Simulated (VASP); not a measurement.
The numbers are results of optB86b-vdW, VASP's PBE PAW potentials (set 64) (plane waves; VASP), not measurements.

VASP ran on this input.

**KPOINTS**
```
Automatic mesh
0
Gamma
8 8 8
0 0 0
```

### POSCAR
```
Be2C
1.0
  0.0000000000   2.1548231991   2.1548231991
  2.1548231991   0.0000000000   2.1548231991
  2.1548231991   2.1548231991   0.0000000000
Be C
2 1
Direct
  0.2500000000   0.2500000000   0.2500000000
  0.7500000000   0.7500000000   0.7500000000
  1.0000000000   1.0000000000   1.0000000000
```

**INCAR**
```
SYSTEM = Be2C
PREC = Accurate; ENCUT = 520; LREAL = F
LASPH = T
EDIFF = 1E-6; NELM = 100; ALGO = Normal
ISMEAR = 0; SIGMA = 0.05
GGA = MK; LUSE_VDW = T; AGGAC = 0.0
PARAM1 = 0.1234; PARAM2 = 1.0
IBRION = 2; NSW = 60; ISIF = 3
EDIFFG = -0.02
LWAVE = F; LCHARG = F
```

POTCAR, in this order: Be C (PBE.64 set). Program: vasp_std.

The resulting files:

**OSZICAR**
```
       N       E                     dE             d eps       ncg     rms          rms(c)
DAV:   1     0.828395744626E+01    0.82840E+01   -0.42204E+03   464   0.938E+02
DAV:   2    -0.163211115892E+02   -0.24605E+02   -0.22752E+02   768   0.128E+02
DAV:   3    -0.167159462269E+02   -0.39483E+00   -0.38414E+00   568   0.174E+01
DAV:   4    -0.167172036083E+02   -0.12574E-02   -0.12574E-02   744   0.105E+00
DAV:   5    -0.167172041123E+02   -0.50401E-06   -0.50419E-06   544   0.149E-02    0.559E+00
DAV:   6    -0.156280066810E+02    0.10892E+01   -0.44926E+00   512   0.120E+01    0.221E+00
DAV:   7    -0.155834018519E+02    0.44605E-01   -0.16880E-01   688   0.309E+00    0.128E+00
DAV:   8    -0.155776549274E+02    0.57469E-02   -0.10193E-02   464   0.139E+00    0.182E-01
DAV:   9    -0.155776863791E+02   -0.31452E-04   -0.56972E-05   784   0.775E-02    0.151E-01
DAV:  10    -0.155777659634E+02   -0.79584E-04   -0.30575E-04   528   0.138E-01    0.243E-02
DAV:  11    -0.155777507684E+02    0.15195E-04   -0.73232E-05   552   0.497E-02    0.641E-03
DAV:  12    -0.155777509007E+02   -0.13227E-06   -0.26917E-06   552   0.153E-02
   1 F= -.15577751E+02 E0= -.15577751E+02  d E =-.155778E+02
       N       E                     dE             d eps       ncg     rms          rms(c)
DAV:   1    -0.155862688132E+02   -0.85180E-02   -0.13162E-01   560   0.338E+00    0.395E-01
DAV:   2    -0.155819117506E+02    0.43571E-02   -0.17979E-02   472   0.839E-01    0.103E-01
DAV:   3    -0.155817651747E+02    0.14658E-03   -0.11005E-03   616   0.255E-01    0.317E-02
DAV:   4    -0.155817369585E+02    0.28216E-04   -0.31252E-05   504   0.455E-02    0.786E-03
DAV:   5    -0.155817338865E+02    0.30720E-05   -0.66837E-06   528   0.156E-02    0.260E-03
DAV:   6    -0.155817339749E+02   -0.88394E-07   -0.11817E-07   240   0.416E-03
   2 F= -.15581734E+02 E0= -.15581734E+02  d E =-.398307E-02
       N       E                     dE             d eps       ncg     rms          rms(c)
DAV:   1    -0.155821354700E+02   -0.40158E-03   -0.49293E-03   560   0.659E-01    0.762E-02
DAV:   2    -0.155819735873E+02    0.16188E-03   -0.66720E-04   472   0.162E-01    0.201E-02
DAV:   3    -0.155819709706E+02    0.26168E-05   -0.41716E-05   616   0.496E-02    0.618E-03
DAV:   4    -0.155819724335E+02   -0.14630E-05   -0.11487E-06   272   0.887E-03    0.147E-03
DAV:   5    -0.155819727565E+02   -0.32294E-06   -0.20540E-07   232   0.332E-03
   3 F= -.15581973E+02 E0= -.15581973E+02  d E =-.422186E-02
```

**OUTCAR**
```
------------------------ aborting loop because EDIFF is reached ----------------------------------------
  FORCE on cell =-STRESS in cart. coord.  units (eV):
  Direction    XX          YY          ZZ          XY          YZ          ZX
  --------------------------------------------------------------------------------------
  Total        0.0012021      0.0012021      0.0012021     -0.0000000     -0.0000000      0.0000000
  in kB        0.0945202      0.0945202      0.0945202     -0.0000000     -0.0000000      0.0000000
  external PRESSURE =       0.0945202 kB  Pullay stress =       0.0000000 kB
  volume of cell :       20.38
      direct lattice vectors                 reciprocal lattice vectors
     0.000000000  2.167891128  2.167891128    -0.230638888  0.230638888  0.230638888
     2.167891128  0.000000000  2.167891128     0.230638888 -0.230638888  0.230638888
     2.167891128  2.167891128  0.000000000     0.230638888  0.230638888 -0.230638888
  FREE ENERGIE OF THE ION-ELECTRON SYSTEM (eV)
  ---------------------------------------------------
  free  energy   TOTEN  =       -15.5819727565 eV

  energy  without entropy=      -15.5819727565  energy(sigma->0) =      -15.58197276

 reached required accuracy - stopping structural energy minimisation
```
(Selected blocks of OUTCAR.)

**CONTCAR**
```
Be2C
   1.00000000000000
     0.0000000000000000    2.1678911275872315    2.1678911275872315
     2.1678911275872315    0.0000000000000000    2.1678911275872315
     2.1678911275872315    2.1678911275872315    0.0000000000000000
  Be              C
     2     1
Direct
     0.2500000000000000    0.2500000000000000    0.2500000000000000
     0.7500000000000000    0.7500000000000000    0.7500000000000000
     0.0000000000000000    0.0000000000000000    0.0000000000000000
```

The compound is Be2C in the antifluorite structure. This run relaxes it. Symmetry was kept, so distortions that lower it aren't found. The start is the result of an earlier pass.
